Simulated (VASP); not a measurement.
A run of VASP 6.6.1 is set up as follows.

The input POSCAR:

```
Al3InN4
1.0
   -3.2361101500      0.0000000000      0.0000000000
    0.0000000000      5.6051071800      0.0000000000
    1.6180550700     -2.8025535900     -5.1893756100
In Al N
1 3 4
Direct
    0.7503564900      0.4170231600      0.5007130000
    0.2503564900      0.9170231600      0.5007130000
    0.0003565100      0.3336898400      0.0007130000
    0.5003565100      0.8336898400      0.0007130000
    0.5596435000      0.2263101600      0.1192870000
    0.0596434900      0.7263101600      0.1192870000
    0.8096435000      0.1429768300      0.6192870000
    0.3096435000      0.6429768400      0.6192870000
```

INCAR.step1

```
SYSTEM = Al3InN4
ALGO = Fast ; EDIFF = 1E-6
ENCUT = 520 ; GGA = PS
ISIF = 2 ; ISMEAR = 0
KPAR = 2 ; LASPH = .TRUE.
LCHARG = .TRUE. ; LREAL = .FALSE.
LWAVE = .FALSE. ; NBANDS = 31
NELM = 60 ; PREC = Accurate
SIGMA = 0.02
```

File KPOINTS.step1:

```
k-points
0
G
  11 7 11
  0 0 0
```

File INCAR.step2:

```
SYSTEM = Al3InN4
ALGO = Fast ; EDIFF = 1E-6
ENCUT = 520 ; GGA = PS
ICHARG = 11 ; ISIF = 2
ISMEAR = 0 ; KPAR = 2
LASPH = .TRUE. ; LCHARG = .FALSE.
LREAL = .FALSE. ; LWAVE = .FALSE.
NBANDS = 31 ; NELM = 60
PREC = Accurate ; SIGMA = 0.05
```

The input KPOINTS.step2:

```
path GXLTWRX1ZGYSW,L1Y,Y1Z
15
line-mode
reciprocal
 0.0000000000  0.0000000000  0.0000000000  G
 0.5486100864  0.0000000000 -0.2743050432  X

 0.5486100864  0.0000000000 -0.2743050432  X
 0.5486100864 -0.3541697426 -0.0972201719  L

 0.5486100864 -0.3541697426 -0.0972201719  L
 0.5000000000 -0.5000000000  0.0000000000  T

 0.5000000000 -0.5000000000  0.0000000000  T
 0.5000000000 -0.5000000000 -0.2500000000  W

 0.5000000000 -0.5000000000 -0.2500000000  W
 0.5000000000  0.0000000000 -0.5000000000  R

 0.5000000000  0.0000000000 -0.5000000000  R
 0.4513899136  0.0000000000 -0.7256949568  X1

 0.4513899136  0.0000000000 -0.7256949568  X1
 0.0000000000  0.0000000000 -0.5000000000  Z

 0.0000000000  0.0000000000 -0.5000000000  Z
 0.0000000000  0.0000000000  0.0000000000  G

 0.0000000000  0.0000000000  0.0000000000  G
 0.0000000000 -0.6458302574  0.3229151287  Y

 0.0000000000 -0.6458302574  0.3229151287  Y
 0.0000000000 -0.5000000000  0.0000000000  S

 0.0000000000 -0.5000000000  0.0000000000  S
 0.5000000000 -0.5000000000 -0.2500000000  W

 0.4513899136 -0.6458302574  0.0972201719  L1
 0.0000000000 -0.6458302574  0.3229151287  Y

 0.0000000000 -0.3541697426 -0.3229151287  Y1
 0.0000000000  0.0000000000 -0.5000000000  Z
```

Potentials or basis: VASP PAW PBE potentials, release 64 (In_d, Al, N).

The run is started by

```sh
$ cat potpaw_PBE.64/In_d/POTCAR potpaw_PBE.64/Al/POTCAR potpaw_PBE.64/N/POTCAR > POTCAR
$ cp INCAR.step1 INCAR
$ cp KPOINTS.step1 KPOINTS
$ mpirun -np 2 vasp_std > vasp.out
$ cp INCAR.step2 INCAR
$ cp KPOINTS.step2 KPOINTS
$ mpirun -np 2 vasp_std > vasp.out
```

**Question.** Estimate the band gap on the k mesh.

**Answer.** 2.28 eV, direct.

**Question.** Estimate the band gap along the path.

**Answer.** 2.28 eV, direct.

Levels at the corners of the path, in eV from the valence-band top:
| point | band 18 | band 19 | band 20 | band 21 | band 22 | band 23 | band 24 | band 25 |
| --- | --- | --- | --- | --- | --- | --- | --- | --- |
| Γ | -1.20 | -0.13 | -0.03 | 0.00 | 2.28 | 4.14 | 4.64 | 5.02 |
| X | -2.19 | -2.05 | -1.59 | -1.23 | 4.82 | 5.46 | 5.72 | 7.11 |
| X | -2.19 | -2.05 | -1.59 | -1.23 | 4.82 | 5.46 | 5.72 | 7.11 |
| L | -1.95 | -1.65 | -1.37 | -1.20 | 4.32 | 4.79 | 5.07 | 5.67 |
| L | -1.95 | -1.65 | -1.37 | -1.20 | 4.32 | 4.79 | 5.07 | 5.67 |
| T | -1.87 | -1.66 | -1.38 | -0.90 | 4.12 | 4.63 | 4.80 | 5.46 |
| T | -1.87 | -1.66 | -1.38 | -0.90 | 4.12 | 4.63 | 4.80 | 5.46 |
| W | -1.63 | -1.40 | -1.34 | -1.00 | 4.10 | 4.26 | 5.01 | 5.17 |
| W | -1.63 | -1.40 | -1.34 | -1.00 | 4.10 | 4.26 | 5.01 | 5.17 |
| R | -2.40 | -2.22 | -1.42 | -1.04 | 5.33 | 5.52 | 6.02 | 6.42 |
| R | -2.40 | -2.22 | -1.42 | -1.04 | 5.33 | 5.52 | 6.02 | 6.42 |
| X1 | -2.19 | -2.05 | -1.59 | -1.23 | 4.82 | 5.46 | 5.72 | 7.11 |
| X1 | -2.19 | -2.05 | -1.59 | -1.23 | 4.82 | 5.46 | 5.72 | 7.11 |
| Z | -1.07 | -1.05 | -0.31 | -0.08 | 4.45 | 4.76 | 4.86 | 5.47 |
| Z | -1.07 | -1.05 | -0.31 | -0.08 | 4.45 | 4.76 | 4.86 | 5.47 |
| Γ | -1.20 | -0.13 | -0.03 | 0.00 | 2.28 | 4.14 | 4.64 | 5.02 |
| Γ | -1.20 | -0.13 | -0.03 | 0.00 | 2.28 | 4.14 | 4.64 | 5.02 |
| Y | -1.36 | -1.14 | -0.86 | -0.28 | 4.76 | 5.31 | 5.49 | 6.00 |
| Y | -1.36 | -1.14 | -0.86 | -0.28 | 4.76 | 5.31 | 5.49 | 6.00 |
| S | -1.25 | -1.18 | -0.54 | -0.25 | 4.32 | 4.83 | 6.00 | 6.15 |
| S | -1.25 | -1.18 | -0.54 | -0.25 | 4.32 | 4.83 | 6.00 | 6.15 |
| W | -1.63 | -1.40 | -1.34 | -1.00 | 4.10 | 4.26 | 5.01 | 5.17 |
| L1 | -1.95 | -1.65 | -1.37 | -1.20 | 4.32 | 4.79 | 5.07 | 5.67 |
| Y | -1.36 | -1.14 | -0.86 | -0.28 | 4.76 | 5.31 | 5.49 | 6.00 |
| Y1 | -1.36 | -1.14 | -0.86 | -0.28 | 4.76 | 5.31 | 5.49 | 6.00 |
| Z | -1.07 | -1.05 | -0.31 | -0.08 | 4.45 | 4.76 | 4.86 | 5.47 |

Caveat: the log is that of the step along the path at fixed density, whose energy, stress, charges and moments have no meaning; spin-orbit coupling is left out, which moves the levels of the heavy elements. A hybrid or GW would open this gap; PBEsol tends to underestimate it.

Run time: the PBEsol band structure behind this (8 atoms in its input) took 8.7 min (wall time) on 2 MPI ranks of AMD EPYC 9R45 (Zen 5). The host was shared with other jobs, which can slow a run.
